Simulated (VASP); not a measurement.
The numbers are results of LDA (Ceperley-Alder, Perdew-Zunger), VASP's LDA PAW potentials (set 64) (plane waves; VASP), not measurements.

Input for VASP

### INCAR
```
SYSTEM = SiC
PREC = Accurate; ENCUT = 520; LREAL = F
LASPH = T
EDIFF = 1E-8; NELM = 100; ALGO = Normal
ISMEAR = 0; SIGMA = 0.01
LWAVE = F; LCHARG = F
LEPSILON = T
```

**POSCAR**
```
SiC
1.0
  0.0000000000   2.1801294409   2.1801294409
  2.1801294409   0.0000000000   2.1801294409
  2.1801294409   2.1801294409   0.0000000000
Si C
1 1
Cartesian
  0.0000000000   0.0000000000   0.0000000000
  1.0900647205   1.0900647205   1.0900647205
```

### KPOINTS
```
Automatic
0
G
10 10 10
0 0 0
```

POTCAR, in this order: Si C (LDA.64 set). Program: vasp_std.

What VASP printed:

**OUTCAR**
```


 HEAD OF MICROSCOPIC STATIC DIELECTRIC TENSOR (INDEPENDENT PARTICLE, excluding Hartree and local field effects)
 ------------------------------------------------------
           7.352435    -0.000000    -0.000000
           0.000000     7.352435    -0.000000
          -0.000000     0.000000     7.352435
 ------------------------------------------------------

 MACROSCOPIC STATIC DIELECTRIC TENSOR (including local field effects in DFT)
 ------------------------------------------------------
           7.026107     0.000000    -0.000000
          -0.000000     7.026107     0.000000
           0.000000    -0.000000     7.026107
 ------------------------------------------------------

 PIEZOELECTRIC TENSOR (including local field effects)  for field in x, y, z        (e  Angst)
          XX          YY          ZZ          XY          YZ          ZX
  --------------------------------------------------------------------------------
  x     0.00000     0.00000    -0.00000     0.00000    -1.26409     0.00000
  y     0.00000     0.00000     0.00000     0.00000     0.00000    -1.26409
  z     0.00000    -0.00000    -0.00000    -1.26409     0.00000     0.00000

 PIEZOELECTRIC TENSOR (including local field effects)  for field in x, y, z        (C/m^2)
          XX          YY          ZZ          XY          YZ          ZX
  --------------------------------------------------------------------------------
  x     0.00000     0.00000    -0.00000     0.00000    -0.97726     0.00000
  y     0.00000     0.00000     0.00000     0.00000     0.00000    -0.97726
  z     0.00000    -0.00000    -0.00000    -0.97726     0.00000     0.00000

 BORN EFFECTIVE CHARGES (including local field effects) (in |e|, cummulative output)
 ---------------------------------------------------------------------------------
 ion    1
    1     2.69991     0.00000     0.00000
    2     0.00000     2.69991     0.00000
    3     0.00000     0.00000     2.69991
 ion    2
    1    -2.69991     0.00000     0.00000
    2     0.00000    -2.69991     0.00000
    3     0.00000    -0.00000    -2.69991
```
(Selected blocks of OUTCAR.)

The compound is SiC in the zinc blende structure. This cell is one point of a volume scan, at 1.02 of the reference volume.
